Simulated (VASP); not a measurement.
VASP runs on AlPPt$_{5}$ (space group P4/mmm) share one base input (PBEsol GGA, plane waves, VASP's PBE PAW potentials (set 64)) and change the settings named in each case.

File KPOINTS:
```
Regular mesh
0
gamma
6 6 4
```

### POSCAR
```
AlPPt5
1
    3.9175900000     0.0000000000     0.0000000000
    0.0000000000     3.9175900000     0.0000000000
    0.0000000000     0.0000000000     6.8286100000
Al P Pt
1 1 5
Direct
  0.5000000000   0.5000000000   0.0000000000
  0.0000000000   0.0000000000   0.5000000000
  0.0000000000   0.5000000000   0.2870800000
  0.0000000000   0.5000000000   0.7129200000
  0.5000000000   0.0000000000   0.2870800000
  0.5000000000   0.0000000000   0.7129200000
  0.0000000000   0.0000000000   0.0000000000
```

INCAR:
```
# general
SYSTEM =AlPPt5
PREC   =Accurate
ENCUT  =300
LREAL  =.FALSE.
LASPH  =.TRUE.   # aspherical one-centre terms

# electronic loop
EDIFF  =1E-6
NELM   =100
ALGO   =Normal
LMAXMIX=6

# smearing
ISMEAR =-1   # Fermi-Dirac
SIGMA  =0.1

# functional
GGA    =PS   # PBEsol

# ions
ISIF   =2   # forces and stress, cell fixed

# output
LWAVE  =.FALSE.
LCHARG =.FALSE.
```

POTCAR, in this order: Al P Pt (PBE.64 set). Program: vasp_std.

```json
[
 {"change": "base run", "E(σ→0) (eV/atom)": "-7.0273", "pressure (GPa)": "-3.91", "−TS (eV)": "-0.0444"},
 {"change": "GGA removed, POTCAR Al P Pt (LDA.64 set)", "E(σ→0) (eV/atom)": "-7.4651", "pressure (GPa)": "-7.60", "−TS (eV)": "-0.0438"},
 {"change": "GGA_COMPAT = .FALSE., LNONCOLLINEAR = .TRUE., LSORBIT = .TRUE., MAGMOM = 0.0 0.0 0.0 0.0 0.0 0.0 0.0 0.0 0.0 0.0 0.0 0.0 0.0 0.0 0.0 0.0 0.0 0.0 0.0 0.0 0.0, program vasp_ncl", "E(σ→0) (eV/atom)": "-7.2637", "pressure (GPa)": "-3.88", "−TS (eV)": "-0.0424"},
 {"change": "KPOINTS 2×2×2 Γ-centred mesh", "E(σ→0) (eV/atom)": "-7.0428", "pressure (GPa)": "-5.20", "−TS (eV)": "-0.1400"}
]
```
 Energies of different potentials or functionals have different zeros. At this cut-off the stress carries a Pulay error, which pulls relaxed volumes low.

The structure comes from a computed database's AlPPt5 entry (P4/mmm); how it stands against other phases isn't given here. The cell was not relaxed at this level, and it may have been scaled.
